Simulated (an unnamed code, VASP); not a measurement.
# GeI2: VASP beside the unnamed code, part 2 of 2

Aim: how closely do two programs agree when they are given the same cell, functional and k mesh? The cell is generated by rule, not measured, and may not be a known phase. The cell is taken from a series of runs on this material, whose earlier steps may have relaxed, scaled, displaced or heated it; both programs get it as it stands.

VASP 6.6.1 and the unnamed code.

So far: Starting point; the unnamed code: relaxation of cell and atoms, PBEsol; VASP: relaxation of cell and atoms, PBEsol.

**3. VASP: relaxation of cell and atoms, PBEsol (continued)**

Level of this step: VASP Kohn-Sham DFT of a periodic cell, PBEsol, VASP PAW PBE potentials, recommended; plane waves and PAW (Ge_d, I); invented cell (VASP).

Numbers of over 12 decimals in the logs are rounded to 6 here.

Parts of OUTCAR (step 3):

```text
 ion  position               nearest neighbor table
   1  0.000  0.000  0.000-   3 3.19   3 3.19   3 3.19   2 3.19   3 3.19   2 3.19   2 3.19   2 3.19

   2  0.250  0.250  0.250-   1 3.19   1 3.19   1 3.19   1 3.19
   3  0.750  0.750  0.750-   1 3.19   1 3.19   1 3.19   1 3.19

----------------------------------------------------------------------------------------

  volume of cell :     100.2387

  direct lattice vectors                    reciprocal lattice vectors
     0.000000000  3.686960000  3.686960000    -0.135613080  0.135613080  0.135613080
     3.686960000  0.000000000  3.686960000     0.135613080 -0.135613080  0.135613080
     3.686960000  3.686960000  0.000000000     0.135613080  0.135613080 -0.135613080

 Following reciprocal coordinates:
            Coordinates               Weight
  0.000000  0.000000  0.000000      1.000000
  0.125000  0.000000  0.000000      8.000000
  0.250000  0.000000  0.000000      8.000000
  0.375000  0.000000  0.000000      8.000000
  0.500000  0.000000  0.000000      4.000000
  0.125000  0.125000  0.000000      6.000000
  0.250000  0.125000  0.000000     24.000000
  0.375000  0.125000  0.000000     24.000000
  0.500000  0.125000  0.000000     24.000000
 -0.375000  0.125000  0.000000     24.000000
 -0.250000  0.125000  0.000000     24.000000
 -0.125000  0.125000  0.000000     12.000000
  0.250000  0.250000  0.000000      6.000000
  0.375000  0.250000  0.000000     24.000000
  0.500000  0.250000  0.000000     24.000000
 -0.375000  0.250000  0.000000     24.000000
 -0.250000  0.250000  0.000000     12.000000
  0.375000  0.375000  0.000000      6.000000
  0.500000  0.375000  0.000000     24.000000
 -0.375000  0.375000  0.000000     12.000000
  0.500000  0.500000  0.000000      3.000000
  0.375000  0.250000  0.125000     24.000000
  0.500000  0.250000  0.125000     48.000000
 -0.375000  0.250000  0.125000     24.000000
 [... further k-points ...]
[...]
18       9.7016      0.00000

 k-point    14 :       0.3750    0.2500    0.0000
  band No.  band energies     occupation
      1     -21.1004      2.00000
      2     -21.1003      2.00000
      3     -21.1003      2.00000
      4     -21.0997      2.00000
      5     -21.0997      2.00000
      6      -8.8431      2.00000
      7      -7.8532      2.00000
      8      -3.8168      2.00000
      9      -0.0406      2.00000
     10      -0.0232      2.00000
     11       1.6881      2.00000
     12       2.7548      2.00000
     13       3.0316      2.00000
     14       3.0394      2.00000
     15       5.2490      0.00000
     16       6.5759      0.00000
     17       6.6030      0.00000
     18      10.0269      0.00000

 k-point    15 :       0.5000    0.2500    0.0000
  band No.  band energies     occupation
      1     -21.1004      2.00000
      2     -21.1003      2.00000
      3     -21.1002      2.00000
      4     -21.0998      2.00000
      5     -21.0997      2.00000
      6      -8.5638      2.00000
      7      -8.0960      2.00000
      8      -4.0944      2.00000
      9      -0.0497      2.00000
     10       0.0072      2.00000
     11       1.6711      2.00000
     12       2.6861      2.00000
     13       2.8171      2.00000
     14       3.2294      2.00000
     15       6.1743      0.00000
     16       6.6372      0.00000
     17       6.6621      0.00000
     18       9.6904      0.00000

 k-point    16 :      -0.3750    0.2500    0.0000
  band No.  band energies     occupation
      1     -21.1004      2.00000
      2     -21.1003      2.00000
      3     -21.1000      2.00000
      4     -21.0999      2.00000
      5     -21.0997      2.00000
      6      -8.4048      2.00000
      7      -8.2688      2.00000
      8      -4.1097      2.00000
      9      -0.0202      2.00000
     10       0.2457      2.00000
     11       1.5551      2.00000
     12       2.4453      2.00000
     13       2.5450      2.00000
     14       3.4995      2.00000
     15       6.3091      0.00000
     16       6.3783      0.00000
     17       6.8770      0.00000
     18       9.4033      0.00000

 [... further k-points ...]

------------------------ aborting loop because EDIFF is reached ----------------------------------------

  FORCE on cell =-STRESS in cart. coord.  units (eV):
  Direction    XX          YY          ZZ          XY          YZ          ZX
  --------------------------------------------------------------------------------------
  augment    48.72439    48.72439    48.72439    -0.00001    -0.00001    -0.00001
  -------------------------------------------------------------------------------------
  Total       -0.0005239     -0.0005239     -0.0005239     -0.0000000     -0.0000000      0.0000000
  in kB       -0.0083084     -0.0083084     -0.0083084     -0.0000000     -0.0000000      0.0000000
  external PRESSURE =      -0.0083084 kB  Pullay stress =       0.0000000 kB

 VOLUME and BASIS-vectors are now :
 -----------------------------------------------------------------------------
  energy-cutoff  :      600.00
  volume of cell :      101.02
      direct lattice vectors                 reciprocal lattice vectors
    -0.000000000  3.696487308  3.696487308    -0.135263551  0.135263551  0.135263551
     3.696487308 -0.000000000  3.696487308     0.135263551 -0.135263551  0.135263551
     3.696487308  3.696487308  0.000000000     0.135263551  0.135263551 -0.135263551

 POSITION                                       TOTAL-FORCE (eV/Angst)
 -----------------------------------------------------------------------------------
      0.00000      0.00000      0.00000        -0.000000     -0.000000     -0.000000
      1.84824      1.84824      1.84824        -0.000000     -0.000000     -0.000000
      5.54473      5.54473      5.54473         0.000000      0.000000      0.000000
 -----------------------------------------------------------------------------------
    total drift:                               -0.000000      0.000000      0.000000

  FREE ENERGIE OF THE ION-ELECTRON SYSTEM (eV)
  ---------------------------------------------------
  free  energy   TOTEN  =        -8.5986753737 eV

  energy  without entropy=       -8.5986753737  energy(sigma->0) =       -8.59867537

 reached required accuracy - stopping structural energy minimisation

[... 8 further parts left out ...]
```

**4. Side by side**

Known differences besides the potentials themselves: the data sets hold 48 valence electrons in the unnamed code (on its PAW soft_1 files) and 28 in VASP; the cutoff is 420 eV in the unnamed code and 600 eV in VASP; the unnamed code makes its cores anew for this functional, VASP keeps those of its PBE data sets; the unnamed code adds a Pulay correction to the stress that steers its cell, VASP none. Total energies have different zeros and are not compared.

Both answers:

| quantity | unnamed code | VASP | difference |
| --- | --- | --- | --- |
| volume (Å³) | 100.99 | 101.02 | -0.03 % |
| edge a after relaxation, in the typed setting (Å) | 5.227 | 5.228 | -0.01 % |

**5. Outcome**

```json
{
 "difference in volume (relaxation of cell and atoms, PBEsol)": "-0.029 %"
}
```

The difference in volume is -0.029 % (relaxation of cell and atoms, PBEsol), within the 1.2 % picked in this series as the mark of a large difference, as far as the stopping tolerances let one tell. The data sets hold unlike numbers of valence electrons (48 in the unnamed code and 28 in VASP), so part of the differences may come from the potentials. How closely two codes agree says nothing of how well the functional describes the real material.

Measured cost of the runs behind these results (cell relaxation, PBEsol, GeI2, 3 atoms, k-mesh 8×8×8), on shared hosts:

| program | cutoff | hardware | wall time |
| --- | --- | --- | --- |
| VASP | 600 eV | 1 MPI rank of an x86-64 processor (model not recorded) | not given |
| unnamed code | 420 eV | 4 threads of Arm Neoverse V2 | 4.3 s |

[Lines on the potential files, build, host, timing and source positions are cut from VASP's logs without a mark.]

[Logs are printed without paths, hosts, clocks, repeated set-up lines and the standing remarks that a program may print on its own settings, such as how far it seeks lower states.]

[Hosts, paths, dates, database ids (printed as entryN), source tags and the programs' standing remarks are cut or masked in the printed files.]

[VASP runs that did not converge can be left out without a line of their own.]
